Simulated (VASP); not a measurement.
These are LDA (Ceperley-Alder, Perdew-Zunger), VASP's LDA PAW potentials (set 64) (plane waves; VASP) values and carry that method's errors.

VASP input:

File POSCAR:
```
Sn
1.0
  0.0000000000   2.9830547649   2.9830547649
  2.9830547649   0.0000000000   2.9830547649
  2.9830547649   2.9830547649   0.0000000000
Sn
2
Cartesian
  0.0000000000   0.0000000000   0.0000000000
  1.4915273824   1.4915273824   1.4915273824
```

**INCAR**
```
SIGMA = 0.05   # width (eV)
EDIFF = 1E-6
LWAVE = F
LMAXMIX = 4   # l cut-off of mixed one-centre charges
ENCUT = 500
PSTRESS = 200   # kbar
NELM = 100   # most electronic steps
ISMEAR = 0
EDIFFG = -0.02
PREC = Accurate
LREAL = F   # projection in real space or not
NSW = 40
ALGO = Normal   # blocked Davidson
SYSTEM = Sn
ISIF = 3
LCHARG = F
IBRION = 2   # conjugate gradients
LASPH = T
```

**KPOINTS**
```
Automatic
0
gamma
8 8 8
0 0 0
```

POTCAR, in this order: Sn_d (LDA.64 set). Program: vasp_std.

What VASP printed:

### OUTCAR
```
 ion  position               nearest neighbor table
   1  0.000  0.000  0.000-   2 2.58   2 2.58   2 2.58   2 2.58
   2  0.250  0.250  0.250-   1 2.58   1 2.58   1 2.58   1 2.58
  LATTYP: Found a face centered cubic cell.
 ALAT       =     5.9661095298
 Subroutine PRICEL returns:
 Original cell was already a primitive cell.
 Subroutine GETGRP returns: Found 48 space group operations
The static configuration has the point symmetry T_d .
 The point group associated with its full space group is O_h .
The dynamic configuration has the point symmetry T_d .
 Subroutine INISYM returns: Found 48 space group operations
 Subroutine IBZKPT returns following result:
 Found     29 irreducible k-points:

 Following reciprocal coordinates:
            Coordinates               Weight
  0.000000  0.000000  0.000000      1.000000
  0.125000  0.000000  0.000000      8.000000
  0.250000  0.000000  0.000000      8.000000
  0.375000  0.000000  0.000000      8.000000
  0.500000  0.000000  0.000000      4.000000
  0.125000  0.125000  0.000000      6.000000
  0.250000  0.125000  0.000000     24.000000
  0.375000  0.125000  0.000000     24.000000
  0.500000  0.125000  0.000000     24.000000
 -0.375000  0.125000  0.000000     24.000000
 -0.250000  0.125000  0.000000     24.000000
 -0.125000  0.125000  0.000000     12.000000
  0.250000  0.250000  0.000000      6.000000
  0.375000  0.250000  0.000000     24.000000
  0.500000  0.250000  0.000000     24.000000
 -0.375000  0.250000  0.000000     24.000000
 -0.250000  0.250000  0.000000     12.000000
  0.375000  0.375000  0.000000      6.000000
  0.500000  0.375000  0.000000     24.000000
 -0.375000  0.375000  0.000000     12.000000
  0.500000  0.500000  0.000000      3.000000
  0.375000  0.250000  0.125000     24.000000
  0.500000  0.250000  0.125000     48.000000
 -0.375000  0.250000  0.125000     24.000000
  0.500000  0.375000  0.125000     24.000000
 -0.375000  0.375000  0.125000     48.000000
 -0.250000  0.375000  0.125000     24.000000
 -0.375000  0.500000  0.125000     12.000000
 -0.250000  0.500000  0.250000      6.000000
   k-points           NKPTS =     29   k-points in BZ     NKDIM =     29   number of bands    NBANDS=     18
   number of dos      NEDOS =    301   number of ions     NIONS =      2
   total plane-waves  NPLWV =  32768
   dimension x,y,z NGX =    32 NGY =   32 NGZ =   32
   dimension x,y,z NGXF=    64 NGYF=   64 NGZF=   64
   ions per type =               2
   PREC   = accura    normal or accurate (medium, high low for compatibility)
   ISTART =      0    job   : 0-new  1-cont  2-samecut
   ICHARG =      2    charge: 1-file 2-atom 10-const
   ISPIN  =      1    spin polarized calculation?
   LNONCOLLINEAR =      F non collinear calculations
   LSORBIT =      F    spin-orbit coupling
   INIWAV =      1    electr: 0-lowe 1-rand  2-diag
   ENCUT  =  500.0 eV  36.75 Ry    6.06 a.u.   7.69  7.69  7.69*2*pi/ulx,y,z
   NELM   =    100;   NELMIN=  2; NELMDL= -5     # of ELM steps
   EDIFF  = 0.1E-05   stopping-criterion for ELM
   LREAL  =      F    real-space projection
   NLSPLINE    = F    spline interpolate recip. space projectors
   LMAXMIX     =    4 max onsite mixed and CHGCAR
   VOSKOWN=      0    Vosko Wilk Nusair interpolation
   EDIFFG = -.2E-01   stopping-criterion for IOM
   NSW    =     40    number of steps for IOM
   NBLOCK =      1;   KBLOCK =     40    inner block; outer block
   IBRION =      2    ionic relax: 0-MD 1-quasi-New 2-CG
   NFREE  =      1    steps in history (QN), initial steepest desc. (CG)
   ISIF   =      3    stress and relaxation
   ISYM   =      2    0-nonsym 1-usesym 2-fastsym
   TEIN   =    0.0    initial temperature
   TEBEG  =    0.0;   TEEND  =   0.0 temperature during run
...
```

**OSZICAR**
```
       N       E                     dE             d eps       ncg     rms          rms(c)
DAV:   1     0.208046432108E+03    0.20805E+03   -0.14847E+04  1046   0.241E+03
DAV:   2     0.111542197143E+02   -0.19689E+03   -0.19454E+03  1044   0.450E+02
DAV:   3    -0.784732475570E+01   -0.19002E+02   -0.18868E+02  1182   0.147E+02
DAV:   4    -0.841837788702E+01   -0.57105E+00   -0.57061E+00  1176   0.280E+01
DAV:   5    -0.844206803889E+01   -0.23690E-01   -0.23689E-01  1422   0.530E+00    0.482E+00
DAV:   6    -0.827842310093E+01    0.16364E+00   -0.71624E-02  1120   0.282E+00    0.273E+00
DAV:   7    -0.819989075182E+01    0.78532E-01   -0.12846E-01  1116   0.311E+00    0.179E-01
DAV:   8    -0.820080349382E+01   -0.91274E-03   -0.81711E-03  1160   0.936E-01    0.720E-02
DAV:   9    -0.820087958902E+01   -0.76095E-04   -0.34095E-04  1534   0.138E-01    0.371E-02
DAV:  10    -0.820087476311E+01    0.48259E-05   -0.15411E-05  1334   0.505E-02    0.851E-03
DAV:  11    -0.820087417898E+01    0.58413E-06   -0.11367E-06   690   0.799E-03
   1 F= -.15736282E+01 E0= -.15735701E+01  d E =-.157363E+01
       N       E                     dE             d eps       ncg     rms          rms(c)
DAV:   1    -0.823280077210E+01   -0.31926E-01   -0.10999E-01  1166   0.633E+00    0.388E-01
DAV:   2    -0.822862257930E+01    0.41782E-02   -0.72921E-03  1324   0.166E+00    0.170E-01
DAV:   3    -0.822766066823E+01    0.96191E-03   -0.27629E-03  1362   0.973E-01    0.276E-02
DAV:   4    -0.822760881165E+01    0.51857E-04   -0.15758E-04  1312   0.172E-01    0.643E-03
DAV:   5    -0.822760622772E+01    0.25839E-05   -0.58162E-06  1292   0.372E-02    0.278E-03
DAV:   6    -0.822760532363E+01    0.90409E-06   -0.69781E-07   554   0.950E-03
   2 F= -.15733821E+01 E0= -.15733340E+01  d E =0.246163E-03
       N       E                     dE             d eps       ncg     rms          rms(c)
DAV:   1    -0.821007167044E+01    0.17535E-01   -0.65669E-02  1172   0.485E+00    0.302E-01
DAV:   2    -0.820754968375E+01    0.25220E-02   -0.44359E-03  1324   0.130E+00    0.132E-01
DAV:   3    -0.820697656403E+01    0.57312E-03   -0.16329E-03  1356   0.749E-01    0.218E-02
DAV:   4    -0.820694522001E+01    0.31344E-04   -0.91733E-05  1264   0.130E-01    0.472E-03
DAV:   5    -0.820694382507E+01    0.13949E-05   -0.28726E-06   846   0.277E-02    0.216E-03
DAV:   6    -0.820694334551E+01    0.47956E-06   -0.11644E-06   608   0.146E-02
   3 F= -.15736344E+01 E0= -.15735783E+01  d E =-.616703E-05
```

**OUTCAR**
```
------------------------ aborting loop because EDIFF is reached ----------------------------------------
  FORCE on cell =-STRESS in cart. coord.  units (eV):
  Direction    XX          YY          ZZ          XY          YZ          ZX
  --------------------------------------------------------------------------------------
  Total        6.6215717      6.6215717      6.6215717      0.0000000      0.0000000      0.0000000
  in kB      199.6461129    199.6461129    199.6461129      0.0000000      0.0000000      0.0000000
  external PRESSURE =      -0.3538871 kB  Pullay stress =     200.0000000 kB
  volume of cell :       53.14
      direct lattice vectors                 reciprocal lattice vectors
    -0.000000000  2.983964180  2.983964180    -0.167562333  0.167562333  0.167562333
     2.983964180 -0.000000000  2.983964180     0.167562333 -0.167562333  0.167562333
     2.983964180  2.983964180 -0.000000000     0.167562333  0.167562333 -0.167562333
 POSITION                                       TOTAL-FORCE (eV/Angst)
 -----------------------------------------------------------------------------------
     -0.00000      0.00000      0.00000         0.000000      0.000000     -0.000000
      1.49198      1.49198      1.49198        -0.000000     -0.000000      0.000000
 -----------------------------------------------------------------------------------
    total drift:                               -0.000000      0.000000      0.000000
  FREE ENERGIE OF THE ION-ELECTRON SYSTEM (eV)
  ---------------------------------------------------
  free  energy   TOTEN  =        -8.2069433455 eV

  energy  without entropy=       -8.2068311992  energy(sigma->0) =       -8.20688727
  enthalpy is  TOTEN    =        -1.5736343955 eV   P V=        6.6333089500

 reached required accuracy - stopping structural energy minimisation
```
(Selected blocks of OUTCAR.)

### CONTCAR
```
Sn
   1.00000000000000
    -0.0000000000000000    2.9839641797118928    2.9839641797118928
     2.9839641797118928   -0.0000000000000000    2.9839641797118928
     2.9839641797118928    2.9839641797118928   -0.0000000000000000
  Sn
     2
Direct
     0.0000000000000000    0.0000000000000000    0.0000000000000000
     0.2500000000000000    0.2500000000000000    0.2500000000000000
```

The compound is Sn in the diamond structure, grey tin, stable below 13 °C at ambient pressure. This run relaxes it under an external pressure of 20 GPa, where real tin takes denser phases, so the squeezed diamond structure is hypothetical. Symmetry was kept, so distortions that lower it aren't found.
